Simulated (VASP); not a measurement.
OSZICAR of a VASP run on Ge₆₃P:

### OSZICAR
```
       N       E                     dE             d eps       ncg     rms          rms(c)
DAV:   1     0.147938258095E+04    0.14794E+04   -0.90611E+04   322   0.111E+03
DAV:   2    -0.694956853922E+02   -0.15489E+04   -0.14825E+04   411   0.196E+02
DAV:   3    -0.277755437439E+03   -0.20826E+03   -0.19863E+03   388   0.696E+01
DAV:   4    -0.285567512917E+03   -0.78121E+01   -0.77032E+01   380   0.139E+01
DAV:   5    -0.285748409036E+03   -0.18090E+00   -0.17974E+00   404   0.201E+00    0.164E+01
RMM:   6    -0.284188918759E+03    0.15595E+01   -0.85422E-01   322   0.160E+00    0.998E+00
RMM:   7    -0.283467903673E+03    0.72102E+00   -0.22450E+00   323   0.274E+00    0.795E-01
RMM:   8    -0.283498408799E+03   -0.30505E-01   -0.15348E-01   326   0.860E-01    0.400E-01
RMM:   9    -0.283514862699E+03   -0.16454E-01   -0.35536E-02   328   0.381E-01    0.192E-01
RMM:  10    -0.283518989753E+03   -0.41271E-02   -0.85041E-03   342   0.161E-01    0.568E-02
RMM:  11    -0.283519524941E+03   -0.53519E-03   -0.17687E-03   334   0.765E-02    0.402E-02
RMM:  12    -0.283519620748E+03   -0.95807E-04   -0.47373E-04   341   0.334E-02    0.121E-02
RMM:  13    -0.283519633312E+03   -0.12564E-04   -0.90456E-05   295   0.161E-02    0.696E-03
RMM:  14    -0.283519640400E+03   -0.70883E-05   -0.26041E-05   217   0.784E-03
   1 F= -.28351964E+03 E0= -.28346562E+03  d E =-.283520E+03
       N       E                     dE             d eps       ncg     rms          rms(c)
DAV:   1    -0.283577703990E+03   -0.58071E-01   -0.14723E+00   356   0.220E+00    0.468E-01
RMM:   2    -0.283588327666E+03   -0.10624E-01   -0.12433E-01   322   0.601E-01    0.151E-01
RMM:   3    -0.283590309629E+03   -0.19820E-02   -0.18841E-02   340   0.240E-01    0.739E-02
RMM:   4    -0.283590534697E+03   -0.22507E-03   -0.28957E-03   347   0.909E-02    0.389E-02
RMM:   5    -0.283590566200E+03   -0.31503E-04   -0.45961E-04   347   0.379E-02    0.154E-02
RMM:   6    -0.283590575598E+03   -0.93978E-05   -0.10299E-04   279   0.168E-02    0.488E-03
RMM:   7    -0.283590577441E+03   -0.18437E-05   -0.16239E-05   202   0.696E-03
   2 F= -.28359058E+03 E0= -.28353904E+03  d E =-.709370E-01
       N       E                     dE             d eps       ncg     rms          rms(c)
DAV:   1    -0.283596012884E+03   -0.54373E-02   -0.43696E-01   340   0.120E+00    0.252E-01
RMM:   2    -0.283599206191E+03   -0.31933E-02   -0.36992E-02   322   0.328E-01    0.815E-02
RMM:   3    -0.283599810945E+03   -0.60475E-03   -0.56910E-03   342   0.131E-01    0.399E-02
RMM:   4    -0.283599877072E+03   -0.66127E-04   -0.85369E-04   342   0.497E-02    0.205E-02
RMM:   5    -0.283599888733E+03   -0.11661E-04   -0.15145E-04   322   0.213E-02    0.854E-03
RMM:   6    -0.283599891522E+03   -0.27888E-05   -0.31119E-05   220   0.925E-03
   3 F= -.28359989E+03 E0= -.28354992E+03  d E =-.802511E-01
       N       E                     dE             d eps       ncg     rms          rms(c)
DAV:   1    -0.283614989407E+03   -0.15101E-01   -0.30468E-01   340   0.101E+00    0.254E-01
RMM:   2    -0.283616134209E+03   -0.11448E-02   -0.21423E-02   322   0.264E-01    0.981E-02
RMM:   3    -0.283616287293E+03   -0.15308E-03   -0.33770E-03   332   0.110E-01    0.373E-02
RMM:   4    -0.283616327657E+03   -0.40364E-04   -0.55005E-04   345   0.440E-02    0.198E-02
RMM:   5    -0.283616335973E+03   -0.83163E-05   -0.10160E-04   284   0.191E-02    0.959E-03
RMM:   6    -0.283616337725E+03   -0.17518E-05   -0.19815E-05   202   0.844E-03
   4 F= -.28361634E+03 E0= -.28357164E+03  d E =-.164462E-01
       N       E                     dE             d eps       ncg     rms          rms(c)
DAV:   1    -0.283623508465E+03   -0.71725E-02   -0.15519E+00   338   0.228E+00    0.530E-01
RMM:   2    -0.283631858081E+03   -0.83496E-02   -0.11202E-01   322   0.598E-01    0.200E-01
RMM:   3    -0.283633208149E+03   -0.13501E-02   -0.17737E-02   335   0.248E-01    0.918E-02
RMM:   4    -0.283633366406E+03   -0.15826E-03   -0.27191E-03   340   0.990E-02    0.433E-02
RMM:   5    -0.283633414711E+03   -0.48306E-04   -0.55660E-04   351   0.437E-02    0.226E-02
RMM:   6    -0.283633423640E+03   -0.89283E-05   -0.10457E-04   287   0.193E-02    0.508E-03
RMM:   7    -0.283633426383E+03   -0.27432E-05   -0.20238E-05   207   0.858E-03
   5 F= -.28363343E+03 E0= -.28360047E+03  d E =-.335349E-01
       N       E                     dE             d eps       ncg     rms          rms(c)
DAV:   1    -0.283640270245E+03   -0.68466E-02   -0.45702E-01   356   0.125E+00    0.265E-01
RMM:   2    -0.283642549306E+03   -0.22791E-02   -0.31361E-02   322   0.315E-01    0.107E-01
RMM:   3    -0.283642902522E+03   -0.35322E-03   -0.46710E-03   335   0.125E-01    0.497E-02
RMM:   4    -0.283642945780E+03   -0.43258E-04   -0.66308E-04   336   0.474E-02    0.209E-02
RMM:   5    -0.283642961562E+03   -0.15782E-04   -0.14692E-04   319   0.210E-02    0.980E-03
RMM:   6    -0.283642963850E+03   -0.22882E-05   -0.22886E-05   209   0.862E-03
   6 F= -.28364296E+03 E0= -.28361709E+03  d E =-.953747E-02
       N       E                     dE             d eps       ncg     rms          rms(c)
DAV:   1    -0.283643037497E+03   -0.75935E-04   -0.45824E-03   380   0.127E-01    0.251E-02
RMM:   2    -0.283643064984E+03   -0.27488E-04   -0.33501E-04   322   0.325E-02    0.946E-03
RMM:   3    -0.283643070668E+03   -0.56837E-05   -0.51423E-05   234   0.130E-02    0.487E-03
RMM:   4    -0.283643071810E+03   -0.11424E-05   -0.73108E-06   180   0.489E-03
   7 F= -.28364307E+03 E0= -.28361779E+03  d E =-.964543E-02
       N       E                     dE             d eps       ncg     rms          rms(c)
DAV:   1    -0.283649380410E+03   -0.63097E-02   -0.18137E-01   348   0.789E-01    0.187E-01
RMM:   2    -0.283650432035E+03   -0.10516E-02   -0.14514E-02   322   0.217E-01    0.682E-02
RMM:   3    -0.283650570910E+03   -0.13887E-03   -0.21184E-03   329   0.895E-02    0.269E-02
RMM:   4    -0.283650596235E+03   -0.25325E-04   -0.35344E-04   342   0.358E-02    0.144E-02
RMM:   5    -0.283650599792E+03   -0.35571E-05   -0.61686E-05   250   0.156E-02
   8 F= -.28365060E+03 E0= -.28362491E+03  d E =-.752798E-02
       N       E                     dE             d eps       ncg     rms          rms(c)
DAV:   1    -0.283651793584E+03   -0.11973E-02   -0.12765E-01   356   0.661E-01    0.154E-01
RMM:   2    -0.283652555498E+03   -0.76191E-03   -0.10227E-02   322   0.183E-01    0.563E-02
RMM:   3    -0.283652658542E+03   -0.10304E-03   -0.15087E-03   330   0.755E-02    0.231E-02
RMM:   4    -0.283652676002E+03   -0.17459E-04   -0.24924E-04   341   0.303E-02    0.122E-02
RMM:   5    -0.283652678716E+03   -0.27144E-05   -0.43675E-05   230   0.133E-02
   9 F= -.28365268E+03 E0= -.28362674E+03  d E =-.960691E-02
       N       E                     dE             d eps       ncg     rms          rms(c)
DAV:   1    -0.283657685140E+03   -0.50091E-02   -0.16387E-01   354   0.764E-01    0.193E-01
RMM:   2    -0.283658240715E+03   -0.55557E-03   -0.11019E-02   322   0.193E-01    0.894E-02
RMM:   3    -0.283658189843E+03    0.50871E-04   -0.15416E-03   324   0.766E-02    0.265E-02
RMM:   4    -0.283658207123E+03   -0.17279E-04   -0.22367E-04   332   0.289E-02    0.126E-02
RMM:   5    -0.283658211601E+03   -0.44779E-05   -0.48717E-05   238   0.126E-02
  10 F= -.28365821E+03 E0= -.28363338E+03  d E =-.553288E-02
       N       E                     dE             d eps       ncg     rms          rms(c)
DAV:   1    -0.283660081763E+03   -0.18746E-02   -0.21591E-01   354   0.881E-01    0.189E-01
RMM:   2    -0.283661171876E+03   -0.10901E-02   -0.14984E-02   322   0.223E-01    0.850E-02
RMM:   3    -0.283661225557E+03   -0.53682E-04   -0.19760E-03   327   0.859E-02    0.330E-02
RMM:   4    -0.283661245102E+03   -0.19544E-04   -0.30516E-04   331   0.331E-02    0.139E-02
RMM:   5    -0.283661251975E+03   -0.68730E-05   -0.67166E-05   250   0.144E-02
  11 F= -.28366125E+03 E0= -.28363741E+03  d E =-.857326E-02
       N       E                     dE             d eps       ncg     rms          rms(c)
DAV:   1    -0.283663112068E+03   -0.18670E-02   -0.18892E-01   354   0.816E-01    0.166E-01
RMM:   2    -0.283664187318E+03   -0.10753E-02   -0.13735E-02   322   0.213E-01    0.697E-02
RMM:   3    -0.283664267713E+03   -0.80395E-04   -0.17391E-03   327   0.822E-02    0.300E-02
RMM:   4    -0.283664280655E+03   -0.12942E-04   -0.27922E-04   329   0.322E-02    0.126E-02
RMM:   5    -0.283664287010E+03   -0.63546E-05   -0.64444E-05   257   0.140E-02
  12 F= -.28366429E+03 E0= -.28364061E+03  d E =-.303504E-02
```

Which electronic solver shows in the log?

It is blocked Davidson (ALGO = Normal, or the opening steps of other solvers) and then RMM-DIIS (ALGO = Fast or VeryFast). The INCAR had ALGO = Fast.

Can the final energy be trusted as converged?

Self-consistency was reached. It stopped with EDIFF = 1E-5, NELM = 100, NSW = 60 and EDIFFG = -0.03 after 12 ionic steps (PBE GGA, plane waves, VASP's PBE PAW potentials (set 64)). The cell is charged, with a uniform compensating background. The supercell is sampled at Γ alone, which is coarse: total energies, pressure and levels can be off, energies of defects by several tenths of an eV.

The cell is a supercell with a defect, built from Ge (diamond): P_Ge, charge +1. The run is not spin-polarised, so no state with unpaired spins was tried.
